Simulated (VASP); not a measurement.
# Driving VASP from ASE on NbSb2

Do ASE scripts that read NbSb2 from different structure formats give one answer, and do several routes find one equilibrium volume? All runs use r2SCAN. Left out of this account: 1 further run (self-consistent run: a reference on another mesh). The start is a cell from a database of measured crystal structures.

Method: r2SCAN; plane waves and PAW (Nb_sv, Sb), in VASP 6.6.1.

## (1) Starting point

It takes space group C2/m (No. 12, monoclinic). The conventional cell has a = 10.239 Å, b = 3.632 Å, c = 8.333 Å, α = 90.00°, β = 120.07°, γ = 90.00°. Nearest to Nb lie 8 Sb at 2.84 to 2.97 Å. Nearest to Sb lie 1 Sb at 2.71 Å and 3 Nb at 2.84 to 2.85 Å. Nearest to Sb lie 5 Nb at 2.91 to 2.97 Å and 3 Sb at 3.25 to 3.28 Å. Farther neighbours are not listed.

As a file:

```xyz
6
Lattice="0.0000 -3.6319 0.0000 -5.1195 1.8159 0.0000 -0.9442 1.8159 -7.2115" Properties=species:S:1:pos:R:3 pbc="T T T"
Nb   -3.8210    1.8159   -5.0192
Nb   -2.2427   -1.8160   -2.1923
Sb   -4.7225    0.0000   -7.0168
Sb   -1.3412    0.0000   -0.1947
Sb   -1.6021    0.0000   -4.3774
Sb   -4.4615    0.0000   -2.8341
```

## (2) A single point (r2SCAN, through ASE)

A single point through ASE, with the structure read from a POSCAR.

The input, run.py:

```python
import numpy as np
from ase.calculators.vasp import Vasp
from ase.io import read
from ase.dft.bandgap import bandgap

atoms = read('structure.vasp')

calc = Vasp(
    xc='r2scan',
    pp='PBE',
    prec='Accurate',
    encut=400,
    ediff=1e-06,
    nelm=100,
    ismear=-1,
    sigma=0.05,
    lreal=False,
    algo='Normal',
    lasph=True,
    nbands=29,
    lorbit=11,
    lwave=False,
    lcharg=False,
    kpar=4,
    isif=2,
    pp_version='64',
    setups={'Nb': '_sv', 'Sb': ''},
    kpts=(9, 9, 9),
    gamma=True,
    txt='vasp.out',
)
atoms.calc = calc

print("energy (eV):", round(atoms.get_potential_energy(), 6))
print("Fermi level (eV):", round(calc.get_fermi_level(), 4))
print("forces (eV/A):")
print(np.round(atoms.get_forces(), 4))
print("stress (GPa, Voigt, tension positive):", np.round(atoms.get_stress() * 160.21766, 3))
gap, p1, p2 = bandgap(calc, direct=False)
print("gap on the mesh (eV):", round(gap, 4))
```

The input, structure.vasp:

```
NbSb2
1.0
    0.0000000000     -3.6319000000      0.0000000000
   -5.1195000000      1.8159500000      0.0000000000
   -0.9441863841      1.8159500000     -7.2114939651
Nb Sb
2 4
Direct
    0.1570000000      0.6180000000      0.6960000000
    0.8430000000      0.3820000000      0.3040000000
    0.8580000000      0.7430000000      0.9730000000
    0.1420000000      0.2570000000      0.0270000000
    0.4040000000      0.2010000000      0.6070000000
    0.5960000000      0.7990000000      0.3930000000
```

PAW data sets: Nb_sv and Sb (PBE family, release 64).

Command:

```bash
$ export ASE_VASP_COMMAND="mpirun -np 4 vasp_std"
$ python run.py
```

Log:

```text
energy (eV): -154.290034
Fermi level (eV): 9.971
forces (eV/A):
[[ 0.2077  0.      0.4254]
 [-0.2077 -0.     -0.4254]
 [ 0.5636  0.      0.5207]
 [-0.5636 -0.     -0.5207]
 [-0.0584  0.     -0.1607]
 [ 0.0584 -0.      0.1607]]
stress (GPa, Voigt, tension positive): [-3.299 -1.746 -2.813 -0.     0.86  -0.   ]
gap on the mesh (eV): 0.0
```

Wall time 3.1 min (4 MPI ranks of Intel Xeon 6975P-C (Granite Rapids), shared host); peak memory 2.1 GiB; 12 min of CPU time.

The logs omit lines about the potential files and the build; timing stands in the text.

The INCAR that ASE wrote:

```
ENCUT = 400.000000
SIGMA = 0.050000
EDIFF = 1.00e-06
ALGO = Normal
METAGGA = R2SCAN
PREC = Accurate
ISIF = 2
ISMEAR = -1
KPAR = 4
LORBIT = 11
NBANDS = 29
NELM = 100
LASPH = .TRUE.
LCHARG = .FALSE.
LWAVE = .FALSE.
LREAL = .FALSE.
```

The KPOINTS that ASE wrote:

```
KPOINTS created by Atomic Simulation Environment
0
Gamma
9 9 9
0 0 0
```

vasp.out:

```text
[banner, memory and clock lines left out]
running    4 mpi-ranks, on    1 nodes
 distrk:  each k-point on    1 cores,    4 groups
 distr:  one band on    1 cores,    1 groups

 POSCAR found type information on POSCAR NbSb
 POSCAR found :  2 types and       6 ions
|                                                                             |
|               ----> ADVICE to this user running VASP <----                  |
|                                                                             |
|     You enforced a specific xc type in the INCAR file but a different       |
|     [... a line on the potential file left out ...]
|     I HOPE YOU KNOW WHAT YOU ARE DOING!                                     |
|                                                                             |

 LDA part: xc-table for (None), standard interpolation
 POSCAR, INCAR and KPOINTS ok, starting setup
 FFT: planning ... GRIDC
 FFT: planning ... GRID_SOFT
 FFT: planning ... GRID
 WAVECAR not read
 entering main loop
       N       E                     dE             d eps       ncg     rms          rms(c)
DAV:   1     0.252003270911E+03    0.25200E+03   -0.19000E+04 12442   0.122E+03
DAV:   2    -0.129856129489E+03   -0.38186E+03   -0.37064E+03 14702   0.400E+02
DAV:   3    -0.164920797570E+03   -0.35065E+02   -0.34032E+02 19453   0.102E+02
DAV:   4    -0.168783968036E+03   -0.38632E+01   -0.38273E+01 19485   0.289E+01
DAV:   5    -0.168970575164E+03   -0.18661E+00   -0.18619E+00 18281   0.598E+00    0.138E+01
DAV:   6    -0.154202786288E+03    0.14768E+02   -0.74664E+00 19175   0.233E+01    0.429E+00
DAV:   7    -0.154270354718E+03   -0.67568E-01   -0.71171E-01 18287   0.481E+00    0.261E+00
DAV:   8    -0.154295070682E+03   -0.24716E-01   -0.22555E-01 17387   0.213E+00    0.127E+00
DAV:   9    -0.154293025487E+03    0.20452E-02   -0.57531E-02 16516   0.173E+00    0.307E-01
DAV:  10    -0.154292867145E+03    0.15834E-03   -0.13557E-02 21363   0.491E-01    0.238E-01
DAV:  11    -0.154293325478E+03   -0.45833E-03   -0.90433E-04 16516   0.211E-01    0.106E-01
DAV:  12    -0.154293385093E+03   -0.59615E-04   -0.27744E-04 16114   0.114E-01    0.121E-02
DAV:  13    -0.154293389395E+03   -0.43017E-05   -0.39342E-05 17215   0.350E-02    0.866E-03
DAV:  14    -0.154293388295E+03    0.11000E-05   -0.47121E-06 13321   0.140E-02    0.345E-03
DAV:  15    -0.154293387947E+03    0.34814E-06   -0.83818E-07  9010   0.738E-03
   1 F= -.15429339E+03 E0= -.15429003E+03  d E =-.670860E-02
```

OUTCAR, selected parts (step 2):

```text
ion  position               nearest neighbor table
   1  0.157  0.618  0.696-   4 2.84   3 2.85   3 2.85   6 2.91   6 2.91   5 2.94   5 2.94   5 2.97

  LATTYP: Found a base centered monoclinic cell.
 ALAT       =    10.2390000000
 B/A-ratio  =     0.3547123743
 C/A-ratio  =     0.8138490087
 COS(beta)  =    -0.5010576762

 Subroutine GETGRP returns: Found  4 space group operations
 (whereof  4 operations were pure point group operations)

The static configuration has the point symmetry C_2h.

 Found    205 irreducible k-points:

   k-points           NKPTS =    205   k-points in BZ     NKDIM =    205   number of bands    NBANDS=     29

   dimension x,y,z NGX =    24 NGY =   36 NGZ =   50
   dimension x,y,z NGXF=    48 NGYF=   72 NGZF=  100

   ENCUT  =  400.0 eV  29.40 Ry    5.42 a.u.   5.92  8.86 12.22*2*pi/ulx,y,z

   NELECT =      46.0000    total number of electrons

 k-points in reciprocal lattice and weights: KPOINTS created by Atomic Simulation Env
   0.00000000  0.00000000  0.00000000       0.001
   0.11111111  0.00000000  0.00000000       0.005
   0.22222222 -0.00000000  0.00000000       0.005
   0.33333333  0.00000000  0.00000000       0.005
   0.44444444 -0.00000000  0.00000000       0.005
   0.00000000  0.11111111 -0.00000000       0.003
   0.11111111  0.11111111 -0.00000000       0.005
   0.22222222  0.11111111  0.00000000       0.005
   0.33333333  0.11111111 -0.00000000       0.005
[...]
0.00000000 -0.22222222  0.44444444       0.003
   0.00000000 -0.11111111  0.44444444       0.003

 average (electrostatic) potential at core
       1 -84.1491       2 -84.1491       3 -87.6846       4 -87.6846       5 -87.5100
       6 -87.5100

 E-fermi :   9.9710

 k-point     1 :       0.0000    0.0000    0.0000
  band No.  band energies     occupation
    ...
     19       8.3229      2.00000
     20       8.4425      2.00000
     21       8.9738      2.00000
     22       9.2027      2.00000
     23       9.6082      1.99859
     24      10.5003      0.00005
     25      11.4750      0.00000
     26      12.3179      0.00000
     27      12.4412      0.00000
     28      12.9768      0.00000
    ...

 k-point     2 :       0.1111    0.0000    0.0000
  band No.  band energies     occupation
    ...
     19       8.2193      2.00000
     20       8.3865      2.00000
     21       8.6653      2.00000
     22       8.8995      2.00000
     23       9.5513      1.99955
     24      10.6878      0.00000
     25      11.6603      0.00000
     26      11.8244      0.00000
     27      12.2051      0.00000
     28      12.5298      0.00000
    ...

 k-point     3 :       0.2222   -0.0000    0.0000
  band No.  band energies     occupation
    ...
     19       7.8284      2.00000
     20       8.0367      2.00000
     21       8.5069      2.00000
     22       8.6843      2.00000
     23       9.2444      2.00000
     24      10.9730      0.00000
     25      11.0412      0.00000
     26      11.8282      0.00000
     27      12.1721      0.00000
     28      12.2956      0.00000
    ...

  Total        2.7610148      1.4609388      2.3540637      0.0000000      0.0000000     -0.7195899
  in kB       32.9907850     17.4564506     28.1282120      0.0000000      0.0000000     -8.5982284
  external PRESSURE =      26.1918159 kB  Pullay stress =       0.0000000 kB

  energy-cutoff  :      400.00
  volume of cell :      134.09
      direct lattice vectors                 reciprocal lattice vectors
     0.000000000 -3.631900000  0.000000000    -0.097665788 -0.275337977 -0.056546576
    -5.119500000  1.815950000  0.000000000    -0.195331575  0.000000000  0.025574370
    -0.944186384  1.815950000 -7.211493965     0.000000000  0.000000000 -0.138667522

 POSITION                                       TOTAL-FORCE (eV/Angst)
 -----------------------------------------------------------------------------------
     -3.82100      1.81595     -5.01920         0.207698      0.000000      0.425367
     -2.24268     -1.81595     -2.19229        -0.207698     -0.000000     -0.425367
     -4.72248      0.00000     -7.01678         0.563589      0.000000      0.520681
     -1.34120     -0.00000     -0.19471        -0.563589     -0.000000     -0.520681
     -1.60214     -0.00000     -4.37738        -0.058439      0.000000     -0.160737
     -4.46155      0.00000     -2.83412         0.058439     -0.000000      0.160737
 -----------------------------------------------------------------------------------
    total drift:                                0.000000     -0.000000      0.000000

  FREE ENERGIE OF THE ION-ELECTRON SYSTEM (eV)
  ---------------------------------------------------
  free  energy   TOTEN  =      -154.2933879468 eV

  energy  without entropy=     -154.2866793421  energy(sigma->0) =     -154.29003364

 total charge
# of ion       s       p       d       tot
------------------------------------------
    1        2.142   5.996   2.481  10.619
    2        2.142   5.996   2.481  10.619
    3        1.124   1.324   0.064   2.511
    4        1.124   1.324   0.064   2.511
    5        1.115   1.307   0.054   2.477
    6        1.115   1.307   0.054   2.477
--------------------------------------------------
tot          8.761  17.255   5.198  31.214

[... 3 further parts left out ...]
```

The PAW data sets were made with PBE, which is usual practice but a small mismatch for other functionals. At this level the cell is under a pressure of 2.6 GPa, so at these settings it is away from equilibrium.

This step gave:

```yaml
scf_cycles: 15
electrons: 46
bands: 29
irreducible_k_points: 205
symmetry_operations: 4
free_energy_toten: -154.2934 eV
energy_at_zero_smearing: -154.2900 eV
fermi_energy: 9.971 eV
pressure: 2.619 GPa
metallic: yes
```

Force by atom:

```
atom  x (eV/Å)  y (eV/Å)  z (eV/Å)   size
 Nb1     0.208     0.000     0.425  0.473
 Nb2    -0.208     0.000    -0.425  0.473
 Sb3     0.564     0.000     0.521  0.767
 Sb4    -0.564     0.000    -0.521  0.767
 Sb5    -0.058     0.000    -0.161  0.171
 Sb6     0.058     0.000     0.161  0.171
```

The pressure is 2.62 GPa and the largest force 0.767 eV/Å, so the cell is not at a minimum at these settings.

(Part 1 of 5 ends here.)

[Lines on the potential files, build, host, timing and source positions are cut from VASP's logs without a mark.]

[Logs are printed without paths, hosts, clocks, repeated set-up lines and the standing remarks that a program may print on its own settings, such as how far it seeks lower states.]

[Hosts, paths, dates, database ids (printed as entryN), source tags and the programs' standing remarks are cut or masked in the printed files.]

[A measured line is paired with the nearest computed mode of its activity, which favours agreement.]

[In band tables of VASP the shares of atoms and orbitals are scaled to a sum of 1 inside the atoms' spheres.]
